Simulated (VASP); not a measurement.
OSZICAR of a VASP run on ZrO2 (space group Pca2_1):

OSZICAR:
```
       N       E                     dE             d eps       ncg     rms          rms(c)
DAV:   1     0.877048659547E+03    0.87705E+03   -0.55500E+04  3078   0.177E+03
DAV:   2    -0.157484400874E+03   -0.10345E+04   -0.10013E+04  3777   0.493E+02
DAV:   3    -0.238905051201E+03   -0.81421E+02   -0.81049E+02  4147   0.131E+02
DAV:   4    -0.246450478513E+03   -0.75454E+01   -0.75375E+01  5139   0.303E+01
DAV:   5    -0.246787552268E+03   -0.33707E+00   -0.33704E+00  4004   0.493E+00    0.559E+01
DAV:   6    -0.192674231463E+03    0.54113E+02   -0.86479E+01  3869   0.489E+01    0.211E+01
DAV:   7    -0.181299244742E+03    0.11375E+02   -0.72603E+00  3931   0.147E+01    0.641E+00
DAV:   8    -0.193523700149E+03   -0.12224E+02   -0.45568E+00  3393   0.118E+01    0.401E+00
DAV:   9    -0.183478397549E+03    0.10045E+02   -0.24970E+00  3155   0.943E+00    0.570E-01
DAV:  10    -0.183597160622E+03   -0.11876E+00   -0.73960E-01  3721   0.440E+00    0.995E-01
DAV:  11    -0.183303291087E+03    0.29387E+00   -0.44736E-02  4010   0.131E+00    0.903E-01
DAV:  12    -0.183778481041E+03   -0.47519E+00   -0.18764E-01  3207   0.289E+00    0.338E-01
DAV:  13    -0.183809396836E+03   -0.30916E-01   -0.58893E-02  3904   0.147E+00    0.319E-01
DAV:  14    -0.183850999252E+03   -0.41602E-01   -0.13001E-02  3414   0.757E-01    0.176E-01
DAV:  15    -0.183859246008E+03   -0.82468E-02   -0.15629E-03  3602   0.256E-01    0.122E-01
DAV:  16    -0.183860478447E+03   -0.12324E-02   -0.29943E-04  4331   0.905E-02    0.102E-01
DAV:  17    -0.183865878071E+03   -0.53996E-02   -0.29456E-03  3453   0.340E-01    0.811E-02
DAV:  18    -0.183865592060E+03    0.28601E-03   -0.23708E-04  3736   0.109E-01    0.603E-02
DAV:  19    -0.183867328071E+03   -0.17360E-02   -0.48303E-04  3292   0.136E-01    0.255E-02
DAV:  20    -0.183867640820E+03   -0.31275E-03   -0.85726E-05  3325   0.653E-02    0.175E-02
DAV:  21    -0.183867723650E+03   -0.82830E-04   -0.41013E-05  3706   0.321E-02    0.441E-03
DAV:  22    -0.183867731194E+03   -0.75439E-05   -0.54943E-06  3023   0.135E-02    0.361E-03
DAV:  23    -0.183867731227E+03   -0.32995E-07   -0.44775E-07  1914   0.426E-03
   1 F= -.18386773E+03 E0= -.18386773E+03  d E =-.183868E+03
       N       E                     dE             d eps       ncg     rms          rms(c)
DAV:   1    -0.184393124833E+03   -0.52539E+00   -0.23123E+01  3078   0.297E+01    0.904E+00
DAV:   2    -0.183957029892E+03    0.43609E+00   -0.21520E+00  3600   0.695E+00    0.371E+00
DAV:   3    -0.183831011920E+03    0.12602E+00   -0.32002E-01  3501   0.319E+00    0.632E-01
DAV:   4    -0.183833414754E+03   -0.24028E-02   -0.82176E-02  4585   0.130E+00    0.654E-01
DAV:   5    -0.183820588838E+03    0.12826E-01   -0.79485E-02  3505   0.128E+00    0.383E-01
DAV:   6    -0.183838548333E+03   -0.17959E-01   -0.16337E-02  3604   0.708E-01    0.199E-01
DAV:   7    -0.183836612421E+03    0.19359E-02   -0.60985E-03  5634   0.299E-01    0.104E-01
DAV:   8    -0.183840082625E+03   -0.34702E-02   -0.25396E-03  3636   0.286E-01    0.362E-02
DAV:   9    -0.183839923626E+03    0.15900E-03   -0.34106E-04  4066   0.102E-01    0.180E-02
DAV:  10    -0.183840054555E+03   -0.13093E-03   -0.39864E-05  4113   0.392E-02    0.115E-02
DAV:  11    -0.183840076907E+03   -0.22352E-04   -0.24298E-05  4177   0.233E-02    0.955E-03
DAV:  12    -0.183840093675E+03   -0.16768E-04   -0.10521E-05  3427   0.189E-02    0.376E-03
DAV:  13    -0.183840098238E+03   -0.45631E-05   -0.42812E-06  2735   0.105E-02    0.701E-04
DAV:  14    -0.183840098294E+03   -0.56334E-07   -0.70245E-07  1825   0.437E-03
   2 F= -.18384010E+03 E0= -.18384010E+03  d E =0.276329E-01
       N       E                     dE             d eps       ncg     rms          rms(c)
DAV:   1    -0.184102495539E+03   -0.26240E+00   -0.85912E+00  3078   0.180E+01    0.560E+00
DAV:   2    -0.183928604384E+03    0.17389E+00   -0.76750E-01  3302   0.423E+00    0.222E+00
DAV:   3    -0.183885128455E+03    0.43476E-01   -0.11662E-01  3464   0.197E+00    0.406E-01
DAV:   4    -0.183885145907E+03   -0.17452E-04   -0.26031E-02  4416   0.734E-01    0.411E-01
DAV:   5    -0.183885150393E+03   -0.44858E-05   -0.38894E-02  3469   0.871E-01    0.294E-01
DAV:   6    -0.183887054346E+03   -0.19040E-02   -0.59397E-03  3579   0.399E-01    0.153E-01
DAV:   7    -0.183886702322E+03    0.35202E-03   -0.16968E-03  5445   0.170E-01    0.111E-01
DAV:   8    -0.183887814065E+03   -0.11117E-02   -0.26184E-03  3354   0.274E-01    0.340E-02
DAV:   9    -0.183887765029E+03    0.49036E-04   -0.24023E-04  3678   0.976E-02    0.148E-02
DAV:  10    -0.183887796236E+03   -0.31207E-04   -0.12880E-05  4071   0.198E-02    0.980E-03
DAV:  11    -0.183887811900E+03   -0.15665E-04   -0.83893E-06  3804   0.154E-02    0.813E-03
DAV:  12    -0.183887813676E+03   -0.17759E-05   -0.27882E-06  2556   0.990E-03    0.376E-03
DAV:  13    -0.183887815450E+03   -0.17736E-05   -0.23196E-06  1885   0.956E-03    0.196E-03
DAV:  14    -0.183887815477E+03   -0.27641E-07   -0.95798E-07  1683   0.484E-03
   3 F= -.18388782E+03 E0= -.18388782E+03  d E =-.200843E-01
       N       E                     dE             d eps       ncg     rms          rms(c)
DAV:   1    -0.183887848480E+03   -0.33030E-04   -0.14436E-03  3084   0.234E-01    0.728E-02
DAV:   2    -0.183887818289E+03    0.30191E-04   -0.13741E-04  3576   0.555E-02    0.296E-02
DAV:   3    -0.183887810088E+03    0.82012E-05   -0.19982E-05  3574   0.254E-02    0.516E-03
DAV:   4    -0.183887810745E+03   -0.65670E-06   -0.40354E-06  2798   0.990E-03
   4 F= -.18388781E+03 E0= -.18388781E+03  d E =-.200795E-01
       N       E                     dE             d eps       ncg     rms          rms(c)
DAV:   1    -0.183887705485E+03    0.10460E-03   -0.24893E-01  3078   0.283E+00    0.165E-01
DAV:   2    -0.183888360802E+03   -0.65532E-03   -0.66224E-03  3696   0.438E-01    0.997E-02
DAV:   3    -0.183888382854E+03   -0.22053E-04   -0.43855E-04  4034   0.128E-01    0.479E-02
DAV:   4    -0.183888368964E+03    0.13891E-04   -0.23567E-04  3530   0.898E-02    0.176E-02
DAV:   5    -0.183888393145E+03   -0.24181E-04   -0.69181E-05  3455   0.624E-02    0.929E-03
DAV:   6    -0.183888397507E+03   -0.43622E-05   -0.40927E-05  3593   0.386E-02    0.738E-03
DAV:   7    -0.183888401335E+03   -0.38281E-05   -0.42515E-06  3010   0.109E-02    0.667E-03
DAV:   8    -0.183888400986E+03    0.34945E-06   -0.48412E-06  2644   0.114E-02
   5 F= -.18388840E+03 E0= -.18388840E+03  d E =-.590241E-03
       N       E                     dE             d eps       ncg     rms          rms(c)
DAV:   1    -0.183888402114E+03   -0.77915E-06   -0.21021E-04  3088   0.820E-02    0.600E-03
DAV:   2    -0.183888402501E+03   -0.38665E-06   -0.62911E-06  3568   0.143E-02
   6 F= -.18388840E+03 E0= -.18388840E+03  d E =-.591756E-03
       N       E                     dE             d eps       ncg     rms          rms(c)
DAV:   1    -0.183888492038E+03   -0.89924E-04   -0.17233E-01  3078   0.229E+00    0.144E-01
DAV:   2    -0.183888716001E+03   -0.22396E-03   -0.41305E-03  3571   0.341E-01    0.694E-02
DAV:   3    -0.183888678066E+03    0.37935E-04   -0.31619E-04  4284   0.102E-01    0.264E-02
DAV:   4    -0.183888668659E+03    0.94062E-05   -0.12871E-04  3575   0.711E-02    0.162E-02
DAV:   5    -0.183888668978E+03   -0.31836E-06   -0.69912E-05  3377   0.620E-02    0.932E-03
DAV:   6    -0.183888670771E+03   -0.17930E-05   -0.46467E-05  3223   0.462E-02    0.498E-03
DAV:   7    -0.183888684208E+03   -0.13438E-04   -0.12833E-05  2969   0.241E-02    0.308E-03
DAV:   8    -0.183888684247E+03   -0.38215E-07   -0.19980E-06  2263   0.879E-03
   7 F= -.18388868E+03 E0= -.18388868E+03  d E =-.281746E-03
```

### Question
Which electronic solver shows in the log?

### Answer
It is blocked Davidson (ALGO = Normal, or the opening steps of other solvers). The INCAR had ALGO = Normal.

### Question
Can the final energy be trusted as converged?

### Answer
The run converged. It stopped with EDIFF = 1E-6, NELM = 100, NSW = 60 and EDIFFG = -0.02 after 7 ionic steps (r2SCAN meta-GGA, plane waves, VASP's PBE PAW potentials (set 64)).

The structure comes from a computed database's ZrO2 entry (Pca2_1); how it stands against other phases isn't given here. This run relaxes it. Symmetry was kept, so distortions that lower it aren't found.
